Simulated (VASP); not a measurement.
VASP runs on AlV2C (space group P1, atoms displaced from a P6₃/mmc parent) share one base input (PBE GGA, plane waves, VASP's PBE PAW potentials (set 64)) and change the settings named in each case.

**POSCAR**
```
AlV2C
1
    2.8876000000     0.0000000000     0.0000000000
   -1.4438000000     2.5007350000     0.0000000000
    0.0000000000     0.0000000000    13.1048200000
Al V C
2 4 2
Direct
  0.3294090000   0.6604680000   0.2516930000
  0.6703250000   0.3329110000   0.7503590000
  0.3375040000   0.6713450000   0.5876040000
  0.6676060000   0.3382970000   0.4134320000
  0.6615350000   0.3299050000   0.0852360000
  0.3338730000   0.6659520000   0.9129680000
  0.0006890000  -0.0044750000  -0.0017080000
 -0.0009430000   0.0055980000   0.5004150000
```

### KPOINTS
```
Automatic mesh
0
Gamma
10 10 2
0 0 0
```

**INCAR**
```
# general
SYSTEM   =  AlV2C
PREC     =  Accurate
ENCUT    =  400
LREAL    =  .FALSE.   # projection in real space or not
LASPH    =  .TRUE.   # aspherical one-centre terms

# electronic loop
EDIFF    =  1E-6
NELM     =  100   # most electronic steps
ALGO     =  Normal   # blocked Davidson
LMAXMIX  =  4

# smearing
ISMEAR   =  0
SIGMA    =  0.1   # width (eV)

# functional
GGA      =  PE   # PBE

# ions
ISIF     =  2   # forces and stress, cell fixed

# output
LWAVE    =  .FALSE.
LCHARG   =  .FALSE.
```

POTCAR, in this order: Al V_sv C (PBE.64 set). Program: vasp_std.

| change | E(σ→0) (eV/atom) | pressure (GPa) | largest force (eV/Å) | −TS (eV) |
|---|---|---|---|---|
| base run | -8.2627 | 0.63 | 0.514 | -0.0161 |
| EDIFF = 1E-09, ENCUT = 560, KPOINTS 14×14×3 Γ-centred mesh | ___ | ___ | ___ | ___ |
| ENCUT = 240, ISMEAR = -1, SIGMA = 0.2, KPOINTS 1×1×1 Γ-centred mesh | -8.7324 | -9.54 | 9.186 | -1.2948 |
| GGA removed, ISMEAR = 1, SIGMA = 0.136, KPOINTS 4×4×4 Γ-centred mesh, POTCAR Al V_sv C (LDA.64 set) | -9.1302 | -10.34 | 0.576 | -0.0022 |
| ENCUT = 240, KPOINTS 3×3×3 Γ-centred mesh | -8.2237 | -25.51 | 0.342 | -0.0528 |
| ENCUT = 320, ISMEAR = -1, SIGMA = 0.136, KPOINTS 2×2×2 Γ-centred mesh shifted by (0.5, 0.5, 0.5) | -8.2247 | -1.23 | 0.515 | -0.1717 |

### Question
What belongs in the gaps?

### Answer

- EDIFF = 1E-09, ENCUT = 560, KPOINTS 14×14×3 Γ-centred mesh, E(σ→0) (eV/atom): -8.2589
- EDIFF = 1E-09, ENCUT = 560, KPOINTS 14×14×3 Γ-centred mesh, pressure (GPa): 2.14
- EDIFF = 1E-09, ENCUT = 560, KPOINTS 14×14×3 Γ-centred mesh, largest force (eV/Å): 0.433
- EDIFF = 1E-09, ENCUT = 560, KPOINTS 14×14×3 Γ-centred mesh, −TS (eV): -0.0301

Energies of different potentials or functionals have different zeros.  At this cut-off the pressure may carry a Pulay error.

The structure comes from a computed database's AlV2C entry; how it stands against other phases isn't given here. The cell was not relaxed at this level, its atoms were moved at random. The run is not spin-polarised, so no magnetic state was tried.
